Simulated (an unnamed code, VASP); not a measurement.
# Cross-check of SiTe2 between VASP and the unnamed code

Aim: how closely do two programs agree when they are given the same cell, functional and k mesh? The cell is taken from a series of runs on this material, whose earlier steps may have relaxed, scaled, displaced or heated it; both programs get it as it stands.

Program: the unnamed code. Level of theory: plane waves, with VASP 6.6.1 beside it; PBE. Results are calculated unless marked as measured.

### Step 1. Set-up

The cell holds 3 atoms: 1 Si and 2 Te. Cell: a = 3.542 Å, b = 3.569 Å, c = 31.000 Å, α = 90.0°, β = 90.0°, γ = 119.8°. Vacuum lies along c.

Coordinates:

```
Si Te
1.0
     3.54226    0.00000    0.00000
    -1.77113    3.09867    0.00000
     0.00000    0.00000   31.00000
Si Te
1 2
Direct
  0.33521 0.67043 0.32258
  0.66573 0.33145 0.38424
  0.66573 0.33145 0.26093
```

### Step 2. VASP: zone-centre phonons, PBE

Second derivatives magnify differences that forces hide, and they need a tight electronic threshold.

Lines of VASP's logs that name or quote its potential files are left out.

Input file INCAR:

```
SYSTEM = SiTe2
PREC = Accurate
ENCUT = 500
EDIFF = 1E-08
NELM = 120
ISMEAR = 1
SIGMA = 0.2
LREAL = .FALSE.
ALGO = Normal
GGA = PE
NBANDS = 14
LORBIT = 11
LWAVE = .FALSE.
LCHARG = .FALSE.
ISIF = 2
IBRION = 8
LASPH = .TRUE.
GGA_COMPAT = .FALSE.
NELMDL = -8
KPAR = 2
```

Input file POSCAR:

```
SiTe2
1.0
    3.5422608276      0.0000000000      0.0000000000
   -1.7711304138      3.0986746096      0.0000000000
    0.0000000000      0.0000000000     31.0000000000
Si Te
1 2
Direct
    0.3352148410      0.6704296820      0.3225806452
    0.6657259128      0.3314518256      0.3842362492
    0.6657259128      0.3314518256      0.2609250412
```

Input file KPOINTS:

```
Automatic mesh
0
Gamma
15 15 1
0 0 0
```

The projector-augmented-wave data sets are Si and Te (PBE family, release 64).

On the command line:

```
$ mpirun -np 2 vasp_std
```

Numbers of over 12 decimals in the logs are rounded to 6 here.

What it wrote:

```text
[banner, memory and clock lines left out]
running    2 mpi-ranks, on    1 nodes
 distrk:  each k-point on    1 cores,    2 groups
 distr:  one band on    1 cores,    1 groups

 POSCAR found type information on POSCAR SiTe
 POSCAR found :  2 types and       3 ions
 LDA part: xc-table for (Slater+PW92), standard interpolation
 POSCAR, INCAR and KPOINTS ok, starting setup
 FFT: planning ... GRIDC
 FFT: planning ... GRID_SOFT
 FFT: planning ... GRID
 WAVECAR not read
 entering main loop
       N       E                     dE             d eps       ncg     rms          rms(c)
DAV:   1     0.103154218419E+03    0.10315E+03   -0.43016E+03  1792   0.737E+02
DAV:   2    -0.111434153484E+01   -0.10427E+03   -0.96072E+02  2958   0.124E+02
DAV:   3    -0.106466861276E+02   -0.95323E+01   -0.93773E+01  2424   0.468E+01
DAV:   4    -0.109100766630E+02   -0.26339E+00   -0.26271E+00  2370   0.968E+00
DAV:   5    -0.109202848964E+02   -0.10208E-01   -0.10208E-01  2898   0.200E+00
DAV:   6    -0.109203974308E+02   -0.11253E-03   -0.11253E-03  2536   0.179E-01
DAV:   7    -0.109204025250E+02   -0.50942E-05   -0.50941E-05  2900   0.343E-02
DAV:   8    -0.109204026343E+02   -0.10924E-06   -0.10902E-06  2604   0.372E-03    0.874E+00
DAV:   9    -0.108329561914E+02    0.87446E-01   -0.11770E-01  2248   0.250E+00    0.483E+00
DAV:  10    -0.108220353542E+02    0.10921E-01   -0.44543E-02  2466   0.119E+00    0.740E-01
DAV:  11    -0.108216118109E+02    0.42354E-03   -0.29758E-03  2484   0.342E-01    0.279E-01
DAV:  12    -0.108211016225E+02    0.51019E-03   -0.63802E-04  2388   0.144E-01    0.103E-01
DAV:  13    -0.108210623441E+02    0.39278E-04   -0.51995E-05  2528   0.488E-02    0.197E-02
DAV:  14    -0.108210487563E+02    0.13588E-04   -0.70217E-05  2356   0.366E-02    0.273E-02
[...]
DAV:  21    -0.108213755626E+02   -0.66978E-05   -0.20127E-07  2226   0.121E-03    0.270E-04
DAV:  22    -0.108213769395E+02   -0.13769E-05   -0.99642E-09  2274   0.344E-04    0.190E-04
DAV:  23    -0.108213793791E+02   -0.24397E-05   -0.53288E-08  2122   0.575E-04    0.262E-04
DAV:  24    -0.108213798756E+02   -0.49645E-06   -0.23058E-09  1728   0.156E-04    0.175E-04
DAV:  25    -0.108213802696E+02   -0.39396E-06   -0.36596E-09  1646   0.176E-04    0.819E-05
DAV:  26    -0.108213803210E+02   -0.51477E-07    0.38654E-10  1744   0.525E-05    0.630E-05
DAV:  27    -0.108213803475E+02   -0.26479E-07    0.47891E-10  1412   0.343E-05    0.318E-05
DAV:  28    -0.108213803537E+02   -0.62324E-08    0.57594E-10  1556   0.156E-05
   1 F= -.10821380E+02 E0= -.10820513E+02  d E =-.260346E-02
 Linear response reoptimize wavefunctions to high precision
DAV:   1    -0.108213803551E+02   -0.13220E-08    0.59459E-10  1550   0.815E-06
DAV:   2    -0.108213803551E+02    0.00000E+00    0.59857E-10  1640   0.342E-06
 Linear response DOF=           6
 Linear response progress:
  Degree of freedom:   1/  6
       N       E                     dE             d eps       ncg     rms          rms(c)
RMM:   1    -0.159055258571E-01   -0.15906E-01    0.41628E-03  7260   0.716E-01
RMM:   2    -0.144297984557E-01    0.14757E-02   -0.94580E-04  5010   0.171E-01    0.626E-02
RMM:   3    -0.144265678371E-01    0.32306E-05   -0.42673E-05  5052   0.404E-02    0.356E-02
RMM:   4    -0.144451923587E-01   -0.18625E-04   -0.16353E-05  5130   0.246E-02    0.443E-03
RMM:   5    -0.144369360402E-01    0.82563E-05   -0.91078E-07  5388   0.640E-03    0.168E-03
RMM:   6    -0.144317219739E-01    0.52141E-05   -0.74825E-08  5524   0.155E-03    0.578E-04
RMM:   7    -0.144319239182E-01   -0.20194E-06   -0.78749E-09  5464   0.562E-04    0.127E-04
RMM:   8    -0.144325494938E-01   -0.62558E-06   -0.14195E-09  5592   0.183E-04    0.327E-05
RMM:   9    -0.144324381631E-01    0.11133E-06   -0.44863E-10  5584   0.623E-05    0.124E-05
RMM:  10    -0.144324049181E-01    0.33245E-07   -0.92430E-11  5795   0.176E-05    0.259E-06
RMM:  11    -0.144324089483E-01   -0.40303E-08    0.97581E-11  5521   0.835E-06    0.467E-07
 first order change of Fermi-energy  -0.25830E-04
 force on displaced ion       1 direction 1 :  -2.007   0.003   0.000
 Linear response progress:
  Degree of freedom:   2/  6
       N       E                     dE             d eps       ncg     rms          rms(c)
RMM:   1    -0.161797680388E-01   -0.16180E-01    0.41234E-03  4125   0.724E-01
RMM:   2    -0.145847009655E-01    0.15951E-02   -0.10053E-03  2854   0.175E-01    0.647E-02
RMM:   3    -0.145837765836E-01    0.92438E-06   -0.44631E-05  2860   0.412E-02    0.368E-02
RMM:   4    -0.146055269586E-01   -0.21750E-04   -0.16418E-05  2933   0.245E-02    0.447E-03
RMM:   5    -0.145981178320E-01    0.74091E-05   -0.95700E-07  3074   0.640E-03    0.175E-03
RMM:   6    -0.145930646306E-01    0.50532E-05   -0.74105E-08  3102   0.156E-03    0.606E-04
RMM:   7    -0.145933606661E-01   -0.29604E-06   -0.90625E-09  3113   0.574E-04    0.134E-04
RMM:   8    -0.145939977588E-01   -0.63709E-06   -0.18788E-09  3151   0.188E-04    0.360E-05
RMM:   9    -0.145938953028E-01    0.10246E-06    0.10699E-09  3140   0.655E-05    0.139E-05
RMM:  10    -0.145938568358E-01    0.38467E-07    0.26428E-09  3225   0.200E-05    0.468E-06
RMM:  11    -0.145938653603E-01   -0.85245E-08    0.41282E-10  3245   0.138E-05    0.156E-06
 first order change of Fermi-energy  -0.65602E-02
 force on displaced ion       1 direction 2 :  -0.000  -2.120   0.000
 Linear response progress:
  Degree of freedom:   3/  6
       N       E                     dE             d eps       ncg     rms          rms(c)
RMM:   1    -0.351158550761E-01   -0.35116E-01    0.50090E-02  4546   0.945E-01
RMM:   2    -0.325172127424E-01    0.25986E-02   -0.22631E-03  2902   0.284E-01    0.163E-01
RMM:   3    -0.325602500291E-01   -0.43037E-04   -0.16965E-04  2909   0.754E-02    0.777E-02
RMM:   4    -0.326153058518E-01   -0.55056E-04   -0.30736E-05  3151   0.295E-02    0.251E-02
RMM:   5    -0.326009707398E-01    0.14335E-04   -0.16099E-05  3072   0.141E-02    0.105E-02
RMM:   6    -0.326086385300E-01   -0.76678E-05   -0.10653E-06  3110   0.731E-03    0.444E-03
RMM:   7    -0.326059562062E-01    0.26823E-05   -0.10053E-07  3187   0.204E-03    0.579E-04
RMM:   8    -0.326078545565E-01   -0.18984E-05   -0.67412E-08  3233   0.968E-04    0.253E-04
RMM:   9    -0.326081805783E-01   -0.32602E-06   -0.21834E-08  3289   0.427E-04    0.154E-04
RMM:  10    -0.326076942725E-01    0.48631E-06   -0.57822E-08  3158   0.442E-04    0.744E-05
RMM:  11    -0.326077543410E-01   -0.60068E-07   -0.40768E-08  3368   0.313E-04    0.495E-05
RMM:  12    -0.326077389836E-01    0.15357E-07   -0.17982E-08  3344   0.259E-04    0.283E-05
RMM:  13    -0.326076761654E-01    0.62818E-07   -0.10773E-08  3503   0.129E-04    0.197E-05
RMM:  14    -0.326076808780E-01   -0.47126E-08   -0.19928E-08  3494   0.136E-04    0.102E-05
 first order change of Fermi-energy  -0.33003E-04
 force on displaced ion       1 direction 3 :  -0.000   0.001  -2.491
 Linear response progress:
  Degree of freedom:   4/  6
       N       E                     dE             d eps       ncg     rms          rms(c)
RMM:   1    -0.372854099876E-01   -0.37285E-01    0.25102E-02  7434   0.960E-01
RMM:   2    -0.367979580187E-01    0.48745E-03   -0.15549E-03  5145   0.250E-01    0.430E-02
RMM:   3    -0.368085557651E-01   -0.10598E-04   -0.86797E-05  5122   0.563E-02    0.325E-02
RMM:   4    -0.368012484864E-01    0.73073E-05   -0.76642E-06  5425   0.177E-02    0.193E-02
RMM:   5    -0.367963077215E-01    0.49408E-05   -0.29158E-06  5226   0.112E-02    0.195E-03
RMM:   6    -0.367915938185E-01    0.47139E-05   -0.18724E-07  5657   0.275E-03    0.808E-04
RMM:   7    -0.367883989793E-01    0.31948E-05   -0.46635E-09  5528   0.747E-04    0.269E-04
RMM:   8    -0.367882332457E-01    0.16573E-06   -0.15403E-08  5598   0.224E-04    0.204E-04
RMM:   9    -0.367883591069E-01   -0.12586E-06    0.27765E-09  5579   0.104E-04    0.698E-05
RMM:  10    -0.367885273940E-01   -0.16829E-06   -0.97562E-10  5820   0.435E-05    0.137E-05
RMM:  11    -0.367885305206E-01   -0.31266E-08    0.10314E-08  5775   0.161E-05    0.220E-06
 first order change of Fermi-energy  -0.10563E-03
 force on displaced ion       2 direction 1 :  -1.205  -0.007   0.001
 Linear response progress:
  Degree of freedom:   5/  6
       N       E                     dE             d eps       ncg     rms          rms(c)
RMM:   1    -0.376438290974E-01   -0.37644E-01    0.26305E-02  4253   0.966E-01
RMM:   2    -0.371739293579E-01    0.46990E-03   -0.16229E-03  2921   0.251E-01    0.441E-02
RMM:   3    -0.371842334863E-01   -0.10304E-04   -0.88361E-05  2875   0.571E-02    0.335E-02
RMM:   4    -0.371797505626E-01    0.44829E-05   -0.73323E-06  3069   0.182E-02    0.196E-02
RMM:   5    -0.371797870684E-01   -0.36506E-07   -0.17844E-06  2981   0.111E-02    0.209E-03
RMM:   6    -0.371760356194E-01    0.37514E-05    0.41943E-08  3204   0.279E-03    0.873E-04
RMM:   7    -0.371737331873E-01    0.23024E-05    0.13665E-07  3149   0.744E-04    0.412E-04
RMM:   8    -0.371732066627E-01    0.52652E-06   -0.52524E-08  3137   0.284E-04    0.201E-04
RMM:   9    -0.371733483807E-01   -0.14172E-06   -0.19806E-09  3225   0.115E-04    0.564E-05
RMM:  10    -0.371734860427E-01   -0.13766E-06   -0.43329E-09  3284   0.431E-05    0.131E-05
RMM:  11    -0.371735035474E-01   -0.17505E-07   -0.55811E-09  3196   0.174E-05    0.332E-06
RMM:  12    -0.371735069220E-01   -0.33746E-08   -0.56160E-09  3273   0.576E-06    0.174E-06
 first order change of Fermi-energy   0.31467E-02
 force on displaced ion       2 direction 2 :   0.000  -1.256  -0.001
 Linear response progress:
  Degree of freedom:   6/  6
       N       E                     dE             d eps       ncg     rms          rms(c)
RMM:   1    -0.848462066415E-01   -0.84846E-01    0.57332E-02  4177   0.108E+00
RMM:   2    -0.838417972449E-01    0.10044E-02   -0.27079E-03  2902   0.310E-01    0.882E-02
RMM:   3    -0.838325712862E-01    0.92260E-05   -0.21479E-04  2988   0.835E-02    0.639E-02
RMM:   4    -0.838195526406E-01    0.13019E-04   -0.48327E-05  3108   0.339E-02    0.298E-02
RMM:   5    -0.838068043160E-01    0.12748E-04   -0.16967E-05  3150   0.184E-02    0.120E-02
RMM:   6    -0.838028983174E-01    0.39060E-05   -0.30570E-06  3067   0.703E-03    0.865E-03
RMM:   7    -0.838054857985E-01   -0.25875E-05   -0.42407E-07  3153   0.335E-03    0.111E-03
RMM:   8    -0.838057857312E-01   -0.29993E-06   -0.30248E-08  3165   0.936E-04    0.588E-04
RMM:   9    -0.838070789698E-01   -0.12932E-05   -0.37010E-08  3306   0.657E-04    0.332E-04
RMM:  10    -0.838075667342E-01   -0.48776E-06   -0.62786E-09  3346   0.236E-04    0.181E-04
RMM:  11    -0.838094890038E-01   -0.19223E-05   -0.57197E-08  3250   0.607E-04    0.163E-04
RMM:  12    -0.838095500788E-01   -0.61075E-07    0.11261E-08  3387   0.120E-04    0.119E-04
RMM:  13    -0.838099590289E-01   -0.40895E-06   -0.39440E-09  3355   0.201E-04    0.451E-05
RMM:  14    -0.838101285592E-01   -0.16953E-06   -0.67340E-09  3551   0.137E-04    0.318E-05
RMM:  15    -0.838101057149E-01    0.22844E-07   -0.26295E-08  3498   0.121E-04    0.227E-05
RMM:  16    -0.838101311276E-01   -0.25413E-07   -0.17760E-08  3517   0.310E-05    0.124E-05
RMM:  17    -0.838101646751E-01   -0.33547E-07   -0.19363E-08  3480   0.364E-05    0.600E-06
RMM:  18    -0.838101768870E-01   -0.12212E-07   -0.22579E-08  3257   0.121E-05    0.267E-06
RMM:  19    -0.838101828332E-01   -0.59462E-08   -0.34786E-09  3274   0.138E-05    0.360E-06
 first order change of Fermi-energy   0.65785E+00
 force on displaced ion       2 direction 3 :  -0.000  -0.006  -3.411
 Linear response finished
```

Parts of OUTCAR (step 2):

```text
ion  position               nearest neighbor table
   1  0.335  0.670  0.323-   2 2.80   3 2.80   2 2.81   3 2.81   2 2.81   3 2.81
   2  0.666  0.331  0.384-   1 2.80   1 2.81   1 2.81
   3  0.666  0.331  0.261-   1 2.80   1 2.81   1 2.81

  LATTYP: Found a base centered orthorhombic cell.
 ALAT       =     3.5422608276
 B/A-ratio  =     1.7495462703
 C/A-ratio  =     8.7514730023

 Subroutine GETGRP returns: Found  4 space group operations
 (whereof  2 operations were pure point group operations)

The static configuration has the point symmetry C_1h.
 The point group associated with its full space group is C_2v.

 Found     64 irreducible k-points:

   k-points           NKPTS =     64   k-points in BZ     NKDIM =     64   number of bands    NBANDS=     14

   dimension x,y,z NGX =    28 NGY =   28 NGZ =  240
   dimension x,y,z NGXF=    56 NGYF=   56 NGZF=  480

   ENCUT  =  500.0 eV  36.75 Ry    6.06 a.u.   6.46  6.51 56.52*2*pi/ulx,y,z

   NELECT =      16.0000    total number of electrons

 k-points in reciprocal lattice and weights: Automatic mesh
   0.00000000  0.00000000  0.00000000       0.004
   0.06666667  0.00000000  0.00000000       0.018
   0.13333333  0.00000000  0.00000000       0.018
   0.20000000  0.00000000  0.00000000       0.018
   0.26666667  0.00000000  0.00000000       0.018
   0.33333333  0.00000000  0.00000000       0.018
   0.40000000  0.00000000  0.00000000       0.018
   0.46666667  0.00000000  0.00000000       0.018
   0.00000000  0.06666667  0.00000000       0.009
[...]
0.00000000  0.46666667  0.00000000       0.009
   0.06666667  0.46666667  0.00000000       0.009

 average (electrostatic) potential at core
       1 -91.9807       2 -96.6039       3 -96.6039

  Total        0.1640209      0.3042838      0.0163727      0.0000000      0.0000000      0.0000000
  in kB        0.7723097      1.4327524      0.0770925      0.0000000      0.0000000      0.0000000
  external PRESSURE =       0.7607182 kB  Pullay stress =       0.0000000 kB

  energy-cutoff  :      500.00
  volume of cell :      340.27
      direct lattice vectors                 reciprocal lattice vectors
     3.542260828  0.000000000  0.000000000     0.282305581  0.161359311  0.000000000
    -1.771130414  3.098674610  0.000000000     0.000000000  0.322718622  0.000000000
     0.000000000  0.000000000 31.000000000     0.000000000  0.000000000  0.032258065

 POSITION                                       TOTAL-FORCE (eV/Angst)
 -----------------------------------------------------------------------------------
      0.00000      2.07744     10.00000         0.000000      0.000238      0.000000
      1.77113      1.02706     11.91132        -0.000000     -0.000119      0.005536
      1.77113      1.02706      8.08868        -0.000000     -0.000119     -0.005536
 -----------------------------------------------------------------------------------
    total drift:                                0.000000     -0.000063      0.000004

 Eigenvectors and eigenvalues of the dynamical matrix
 ----------------------------------------------------

   1 f  =    4.905503 THz    30.822182 2PiTHz  163.629956 cm-1    20.287520 meV
             X         Y         Z           dx          dy          dz
      0.000000  2.077443 10.000000     0.000000   -0.000000    0.949046
      1.771130  1.027061 11.911324    -0.000000   -0.005437   -0.222769
      1.771130  1.027061  8.088676    -0.000000    0.005437   -0.222769

   2 f  =    4.525055 THz    28.431761 2PiTHz  150.939599 cm-1    18.714117 meV
             X         Y         Z           dx          dy          dz
      0.000000  2.077443 10.000000    -0.000000   -0.949163   -0.000000
      1.771130  1.027061 11.911324     0.000000    0.222433   -0.008275
      1.771130  1.027061  8.088676     0.000000    0.222433    0.008275

   3 f  =    4.403639 THz    27.668878 2PiTHz  146.889576 cm-1    18.211978 meV
             X         Y         Z           dx          dy          dz
      0.000000  2.077443 10.000000    -0.949132    0.000000    0.000000
      1.771130  1.027061 11.911324     0.222653   -0.000000    0.000000
      1.771130  1.027061  8.088676     0.222653   -0.000000   -0.000000

   4 f  =    3.267834 THz    20.532404 2PiTHz  109.003193 cm-1    13.514667 meV
             X         Y         Z           dx          dy          dz
      0.000000  2.077443 10.000000    -0.000000    0.011191   -0.000000
      1.771130  1.027061 11.911324     0.000000   -0.002426   -0.707058
      1.771130  1.027061  8.088676    -0.000000   -0.002426    0.707058

   5 f  =    1.668753 THz    10.485084 2PiTHz   55.663608 cm-1     6.901405 meV
             X         Y         Z           dx          dy          dz
      0.000000  2.077443 10.000000     0.000000    0.000000    0.007490
      1.771130  1.027061 11.911324    -0.000000    0.707086   -0.001303
      1.771130  1.027061  8.088676     0.000000   -0.707086   -0.001303

   6 f  =    1.640682 THz    10.308709 2PiTHz   54.727259 cm-1     6.785312 meV
             X         Y         Z           dx          dy          dz
      0.000000  2.077443 10.000000     0.000000   -0.000000   -0.000000
      1.771130  1.027061 11.911324     0.707107    0.000000   -0.000000
      1.771130  1.027061  8.088676    -0.707107   -0.000000   -0.000000

   7 f/i=    0.000060 THz     0.000378 2PiTHz    0.002009 cm-1     0.000249 meV
             X         Y         Z           dx          dy          dz
      0.000000  2.077443 10.000000     0.314879    0.000000    0.000000
      1.771130  1.027061 11.911324     0.671138    0.000000    0.000000
      1.771130  1.027061  8.088676     0.671138    0.000000    0.000000

   8 f/i=    0.001402 THz     0.008807 2PiTHz    0.046756 cm-1     0.005797 meV
             X         Y         Z           dx          dy          dz
      0.000000  2.077443 10.000000    -0.000000   -0.000000    0.315048
      1.771130  1.027061 11.911324    -0.000000   -0.000432    0.671098
      1.771130  1.027061  8.088676    -0.000000    0.000432    0.671098

   9 f/i=    0.001583 THz     0.009944 2PiTHz    0.052793 cm-1     0.006545 meV
             X         Y         Z           dx          dy          dz
      0.000000  2.077443 10.000000     0.000000   -0.314586   -0.000000
      1.771130  1.027061 11.911324     0.000000   -0.671206   -0.000186
      1.771130  1.027061  8.088676     0.000000   -0.671206    0.000186

 ELASTIC MODULI CONTR FROM IONIC RELAXATION (kBar)
 Direction    XX          YY          ZZ          XY          YZ          ZX
 --------------------------------------------------------------------------------
 XX         -55.2692     -7.7127    -75.8334      0.0000     -0.0000      0.0000
 YY          -7.7127    -60.3096    -82.4830      0.0000      0.0000      0.0000
 ZZ         -75.8334    -82.4830   -191.3257      0.0000      0.0000      0.0000
 XY           0.0000      0.0000      0.0000    -21.9282     -0.0000      0.0000
 YZ          -0.0000      0.0000      0.0000     -0.0000     -2.4352     -0.0000
 ZX           0.0000      0.0000      0.0000      0.0000     -0.0000    -76.3346
 --------------------------------------------------------------------------------
```

(Continued in part 2 of 2.)

[Lines on the potential files, build, host, timing and source positions are cut from VASP's logs without a mark.]

[Logs are printed without paths, hosts, clocks, repeated set-up lines and the standing remarks that a program may print on its own settings, such as how far it seeks lower states.]

[Hosts, paths, dates, database ids (printed as entryN), source tags and the programs' standing remarks are cut or masked in the printed files.]

[VASP runs that did not converge can be left out without a line of their own.]
